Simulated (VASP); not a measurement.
A run of VASP 6.6.1 is set up as follows.

INCAR

```
SYSTEM = CuS
  PREC = Accurate
  ENCUT = 520
  EDIFF = 1E-6
  ISMEAR = -1
  SIGMA = 0.05
  LREAL = .FALSE.
  LASPH = .TRUE.
  NELM = 80
  ALGO = Normal
  ISIF = 2
  LWAVE = .FALSE.
  LCHARG = .TRUE.
  GGA = PS
  LELF = .TRUE.
  LVHAR = .TRUE.
  NBANDS = 16
```

KPOINTS

```
Automatic mesh
0
G
  14 14 14
  0 0 0
```

Contents of POSCAR:

```
CuS
1.0
    0.0000000000      1.9636619657      1.9636619657
    1.9636619657      0.0000000000      1.9636619657
    1.9636619657      1.9636619657      0.0000000000
Cu S
1 1
Direct
    0.0000000000      0.0000000000      0.0000000000
    0.2500000000      0.2500000000      0.2500000000
```

Potentials or basis: VASP PAW PBE potentials, release 64 (Cu, S).

Command:

```sh
$ cat potpaw_PBE.64/Cu/POTCAR potpaw_PBE.64/S/POTCAR > POTCAR
$ mpirun -np 1 vasp_std > vasp.out
```

(1) Estimate the band gap on the k mesh.

(2) Estimate the pressure.

Answers

(1) zero (an odd number of electrons rules out a gap without spin polarisation).

(2) 482.5 GPa.

Caveat: the cell stands under pressure; the PAW data sets were made with another functional, which shifts forces and pressure a little.

Cost: the PBEsol single point behind this (2 atoms in its input) took 44 s of wall time on one MPI rank of Intel Xeon 8259CL. The host was shared, so the time is rough.
